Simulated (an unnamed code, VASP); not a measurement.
# Cross-check of BeC2 between VASP and the unnamed code, part 2 of 2

One calculation is typed for both programs; each brings its own data sets. How far apart do they land? The cell is generated by rule, not measured, and may not be a known phase. The cell is taken from a series of runs on this material, whose earlier steps may have relaxed, scaled, displaced or heated it; both programs get it as it stands.

VASP 6.6.1 and the unnamed code.

So far: Set-up; VASP: relaxation of cell and atoms, LDA.

The structure was built from a prototype and need not be the compound's stable phase.

**3. The unnamed code: relaxation of cell and atoms, LDA**

Level of this step: the unnamed code beside VASP: Kohn-Sham DFT, plane waves, LDA (unnamed code).

The unnamed code runs on its default PAW (the set named soft_2) files.

The same cell, functional (in two slightly different forms) and mesh now go to the unnamed code, which takes its cutoff from its data sets.

Contents of input.yaml:

```yaml
crystal:
  lattice:
    - [-1.8052731496, 1.8052731496, 2.3338168678]
    - [1.8052731496, -1.8052731496, 2.3338168678]
    - [1.8052731496, 1.8052731496, -2.3338168678]
  atoms:
    - { symbol: Be, position: [0.0, 0.0, 0.0] }
    - { symbol: C, position: [0.6339859778, 0.6339859778, 0.0] }
    - { symbol: C, position: [0.3660140222, 0.3660140222, 0.0] }
kpoints:
  mp_grid: { grid: [12, 12, 12] }
hamiltonian:
  xc: lda
scf:
  occupations: { method: fixed }
output:
  forces: true
  stress: true
  eigenvalues: true
relax:
  adjacent_minimum: "off"
  f_tol: 0.001
  max_steps: 60
  cell: { stress_tol: 0.01 }
```

Run with:

```sh
> dft run input.yaml --threads 8 --pin off --max-ram 14336MiB --backend cpu --events-out ev --progress --plain --runs-dir out
```

Numbers of over 12 decimals in the logs are rounded to 6 here.

What it wrote:

```text
Engine: dft, aarch64-unknown-linux-gnu
Pseudopotentials: kind: paw
Pseudopotential: Be, paw, valence charge 2, recommended cutoff 420 eV (normal), Be.paw
Pseudopotential: C, paw, valence charge 4, recommended cutoff 420 eV (normal), C.paw
Functional definition: SPW92
  exchange = slater_x
  correlation = pw_c
Crystal: 3 atoms, lattice volume = 30.424 Å³
Basis set: ecut = 420 eV, 603 PW (Γ)
Bands: 9, of which v1, the nominal top of the filled ones, is band 5 counted from 1 (4 counted from 0)
Symmetry: 16 space group operations
Space group: I4/mmm (ITA 139), of the structure as read, at distance tolerance 3.1e-5 Å
k-points: 163 of 1728
Non-local potential: Be, projectors of the file, l = 0: 2, l = 1: 2, l = 2: 1
Non-local potential: C, projectors of the file, l = 0: 2, l = 1: 2, l = 2: 1
PAW form: soft (Blöchl's): semilocal exchange-correlation on the pseudo side does not see the compensation charge
PAW frozen core: Be, regenerated for the run's functional, and the local potential with it (the file was generated under x = pbe(κ = 0.804, μ = 0.219515), c = pbe(β = 0.066725))
PAW frozen core: C, regenerated for the run's functional, and the local potential with it (the file was generated under x = pbe(κ = 0.804, μ = 0.219515), c = pbe(β = 0.066725))
PAW one-centre angular grid: Be, 110 points (default); XC on 64 Gauss nodes
PAW one-centre angular grid: C, 110 points (default); XC on 64 Gauss nodes
Initial density: superposition of atomic densities (neutral atoms: chi_scale 0, normalization atom), corrected by the library's trained network
Initial wavefunctions: pseudopotential atomic-orbital guess
Functional: x = slater, c = lda
SCF iter   1: F=—  HF=-571.416113 eV  |F-HF|=—  |Δ(HF+E_count)|=         —  Δρ=5.86e-3  dr2=9.40e-3  ethr=1.77e-3  ⟨swp⟩=5.0  Hψ=9456  notcnv=0  defer=295
preconditioner: auto → none  [insulator: Δε(μ)=2.131 eV  Ē_g=11.752 eV  n_scr=8 (ndim 8)  ℏωp=21.3 eV  f_vac=0.000  ε∞_Penn≈4.3]
SCF iter   2: F=—  HF=-571.412629 eV  |F-HF|=—  |Δ(HF+E_count)|=   3.48e-3  Δρ=2.77e-3  dr2=1.29e-3  ethr=9.40e-5  ⟨swp⟩=2.1  Hψ=3161  notcnv=0  defer=319
SCF iter   3: F=—  HF=-571.412083 eV  |F-HF|=—  |Δ(HF+E_count)|=   5.46e-4  Δρ=5.59e-4  dr2=1.01e-4  ethr=1.29e-5  ⟨swp⟩=2.8  Hψ=2540  notcnv=0  defer=326
SCF iter   4: F=—  HF=-571.412047 eV  |F-HF|=—  |Δ(HF+E_count)|=   3.55e-5  Δρ=9.11e-5  dr2=1.90e-6  ethr=1.01e-6  ⟨swp⟩=2.4  Hψ=2041  notcnv=0  defer=38
SCF iter   5: F=—  HF=-571.412047 eV  |F-HF|=—  |Δ(HF+E_count)|=   9.37e-9  Δρ=1.82e-5  dr2=1.00e-7  ethr=1.90e-8  ⟨swp⟩=2.4  Hψ=2322  notcnv=0  defer=2
SCF iter   6: F=-571.412047 eV  HF=-571.412047 eV  |F-HF|=9.31e-10  |Δ(HF+E_count)|=   3.68e-8  Δρ=3.54e-6  dr2=2.22e-9  ethr=1.00e-9  ⟨swp⟩=5.7  Hψ=6727  notcnv=0
SCF 1 converged in 6 iterations: F = -571.412047 eV  dr2 = 2.22e-9
  greatest PAW one-centre occupation: 0.705 electrons in one spin orbital (limit 2), on the C atom at site 2 (counted from 0), in its partial waves of l = 0
relax step   1: F+E_penalty+E_count = -571.41204725 eV  Δ(F+E_penalty+E_count) = +0.000e0 eV  max|allowed force component| = 3.661e-1 eV/Å  Δτ_max = 0.0000 Å  P = -3.448 GPa  Ω = 30.424 Å³  (6 SCF iters, dr2 threshold 1.00e-7 eV, accepted)
[...]
relax step   6: F+E_penalty+E_count = -571.42063046 eV  Δ(F+E_penalty+E_count) = -2.314e-4 eV  max|allowed force component| = 1.408e-3 eV/Å  Δτ_max = 0.0001 Å  P = +0.008 GPa  Ω = 29.306 Å³  energy of the carried Pulay correction = +1.983e-4 eV  (4 SCF iters, dr2 threshold 4.06e-8 eV, accepted)
[...]
relax step   7: F+E_penalty+E_count = -571.42068287 eV  Δ(F+E_penalty+E_count) = -5.241e-5 eV  max|allowed force component| = 2.574e-5 eV/Å  Δτ_max = 0.0001 Å  P = +0.001 GPa  Ω = 29.288 Å³  energy of the carried Pulay correction = +2.477e-4 eV  (4 SCF iters, dr2 threshold 1.37e-8 eV, accepted)
[...]
relax step   8: F+E_penalty+E_count = -571.42043557 eV  Δ(F+E_penalty+E_count) = +2.473e-4 eV  max|allowed force component| = 1.648e-4 eV/Å  Δτ_max = 0.0000 Å  P = -0.005 GPa  Ω = 29.288 Å³  stress off target by 1.09e-2 GPa  SCF on the basis re-selected at this cell (its energy is not comparable with the rows above)  (5 SCF iters)
[...]
relax step   9: F+E_penalty+E_count = -571.42045648 eV  Δ(F+E_penalty+E_count) = -2.091e-5 eV  max|allowed force component| = 1.579e-5 eV/Å  Δτ_max = 0.0000 Å  P = -0.001 GPa  Ω = 29.281 Å³  energy of the carried Pulay correction = +2.061e-5 eV  (4 SCF iters, dr2 threshold 2.99e-10 eV, accepted)
[...]
relax step  10: F+E_penalty+E_count = -571.42043390 eV  Δ(F+E_penalty+E_count) = +2.258e-5 eV  max|allowed force component| = 3.463e-5 eV/Å  Δτ_max = 0.0000 Å  P = -0.001 GPa  Ω = 29.281 Å³  stress off target by 1.60e-3 GPa  SCF on the basis re-selected at this cell (its energy is not comparable with the rows above)  (4 SCF iters)
basis re-selected at this cell: Δ(F+E_penalty+E_count) = +2.258e-5 eV, ΔP = -0.000 GPa vs the last step (what re-selecting the basis moved, of the pressure what is left beyond the Pulay correction that the steps carried, after the strain that the cell walked since its last selection, with what the two solves' SCF thresholds leave and, on support functions, any second-order correction that the steps lacked; it is no m [...]
SCF converged after 4 iterations
Free energy (F): -571.420434 eV
Harris-Foulkes:  -571.420434 eV  (|F-HF|=1.14e-13)
Internal energy: -571.420434 eV  (E = F + TS)
E sigma→0 (E₀):  -571.420434 eV
Fermi energy:    4.056737 eV
--- Per-component energies (eV) ---
  E_band       = -11.923095
  E_kinetic    = 193.205311
  E_local      = -259.957987  (includes V_loc(G=0)·N_el)
  E_nonlocal   = 64.105826
  E_hartree    = 71.209026
  E_xc         = -112.290760
  E_vxc        = -135.898040  (∫ρ·V_xc dr)
  E_paw        = -238.058906  (= ΣΔE_a)
  E_vpaw       = -15.796266  (= ΣTr[D̂ρ^β])
  E_aug_tail   = 0.000015  (compensation charges beyond the density's cutoff)
  E_ewald      = -289.788911
  E_core_change = 0.155952  (= ΣΔE_core)
  E_smearing   = -0.000000  (= −TS)
  E_closure    = 0.000000  (closes the sum)
  Σ components = -571.420434   (vs F -571.420434, Δ=0.00e0)
--- Forces (eV/Å), atoms counted from 1 ---
  atom   1  Be     0.00000000     0.00000000     0.00000000
  atom   2  C      0.00000000    -0.00000000     0.00003463
  atom   3  C     -0.00000000    -0.00000000    -0.00003463
  max |Σ_I F_I| component: 1.67e-16 eV/Å
--- Stress (GPa, compression-positive) ---
       -0.001599       0.000000       0.000000
        0.000000      -0.001599      -0.000000
        0.000000      -0.000000       0.000459
  P = ⅓ Tr σ = -0.0009 GPa (-0.009 kbar)
--- Band table (eV; the first three rows and the last of 163) ---
  k-point 0: bands = ["-10.0407", "-0.3558", "0.9155", "4.0313", "4.0313", "8.1130", "8.1130", "12.0321", "12.0321"]
  k-point 1: bands = ["-9.9622", "-0.4625", "0.7237", "3.9799", "3.9856", "7.9241", "8.4782", "11.4385", "11.8512"]
  k-point 2: bands = ["-9.7373", "-0.7188", "0.2670", "3.6391", "3.8577", "7.4615", "9.4303", "10.8381", "11.5248"]
  k-point 162: bands = ["-8.2448", "-3.3613", "0.7134", "0.7134", "2.0016", "10.7583", "11.0898", "12.6581", "12.6581"]
--- Relaxed structure (7 steps of the walk, 7 accepted, 3 SCFs on fresh bases) ---
  F+E_penalty+E_count = -571.42043390 eV   max|allowed force component| = 3.463e-5 eV/Å   (the final SCF, on the basis selected at the relaxed cell)
  cell:  # Å, volume = 29.2807 Å³
    - [-1.775989, 1.775989, 2.320817]
    - [1.775989, -1.775989, 2.320817]
    - [1.775989, 1.775989, -2.320817]
  atoms:
    - { symbol: Be, position: [0, 0, 0] }
    - { symbol: C, position: [0.634062, 0.634062, 0] }
    - { symbol: C, position: [0.365938, 0.365938, 0] }
```

Elapsed: 3.6 s, on 8 threads of Arm Neoverse V2, shared host; peak memory 0.36 GiB.

**4. Side by side**

Known differences besides the potentials themselves: the two LDA forms differ slightly; fixed occupations in the unnamed code, narrow Gaussian smearing in VASP; the cutoff is 420 eV in the unnamed code and 600 eV in VASP; VASP's log shows a relativistic correction to its local exchange, the unnamed code's none; the unnamed code adds a Pulay correction to the stress that steers its cell, VASP none. Total energies have different zeros and are not compared.

Both answers:

| quantity | unnamed code | VASP | difference |
| --- | --- | --- | --- |
| volume (Å³) | 29.28 | 29.26 | +0.06 % |
| edge a after relaxation, in the typed setting (Å) | 3.420 | 3.419 | +0.03 % |

**5. Outcome**

| Quantity | Value |
| --- | --- |
| difference in volume (relaxation of cell and atoms, LDA) | 0.063 % |

The difference in volume is 0.063 % (relaxation of cell and atoms, LDA), within the 1.2 % picked in this series as the mark of a large difference, as far as the stopping tolerances let one tell. How closely two codes agree says nothing of how well the functional describes the real material.

[Lines on the potential files, build, host, timing and source positions are cut from VASP's logs without a mark.]

[Logs are printed without paths, hosts, clocks, repeated set-up lines and the standing remarks that a program may print on its own settings, such as how far it seeks lower states.]

[Hosts, paths, dates, database ids (printed as entryN), source tags and the programs' standing remarks are cut or masked in the printed files.]

[VASP runs that did not converge can be left out without a line of their own.]
